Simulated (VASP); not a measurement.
A run of VASP 6.6.1:

File INCAR:

```
SYSTEM = SiSnCl2
PREC = Accurate ; ENCUT = 520
EDIFF = 1E-6 ; ISMEAR = 0
SIGMA = 0.02 ; LREAL = .FALSE.
LASPH = .TRUE. ; NELM = 100
ALGO = Fast ; ISIF = 2
LWAVE = .FALSE. ; LCHARG = .FALSE.
LDIPOL = .TRUE. ; IDIPOL = 3
DIPOL = 0.5 0.5 0.461 ; GGA = PE
IVDW = 12 ; NBANDS = 24
```

The input KPOINTS:

```
regular mesh
0
G
  9 9 1
  0 0 0
```

The input POSCAR:

```
SiSnCl2
1.0
    4.0880000000      0.0000000000      0.0000000000
   -2.0440000000      3.5403118507      0.0000000000
    0.0000000000      0.0000000000     34.5466666624
Si Sn Cl
1 1 2
Direct
    0.3333333333      0.6666666667      0.4738269121
    0.6666666667      0.3333333333      0.4521453822
    0.3333333333      0.6666666667      0.5343601770
    0.6666666667      0.3333333333      0.3841286061
```

Potentials or basis: VASP PAW PBE potentials, release 64 (Si, Sn_d, Cl).

Launch:

```console
$ cat potpaw_PBE.64/Si/POTCAR potpaw_PBE.64/Sn_d/POTCAR potpaw_PBE.64/Cl/POTCAR > POTCAR
$ mpirun -np 1 vasp_std > vasp.out
```

Hardware: 1 thread of Intel(R) Xeon(R) Platinum 8259CL CPU @ 2.50GHz (Skylake/Cascade Lake), on a shared host.

Estimate the wall time of this run.

Wall time 6.1 min on 1 thread of Intel(R) Xeon(R) Platinum 8259CL CPU @ 2.50GHz (Skylake/Cascade Lake), on a shared host, peak memory 0.61 GiB. Counts: scf iterations 17, k points 12.
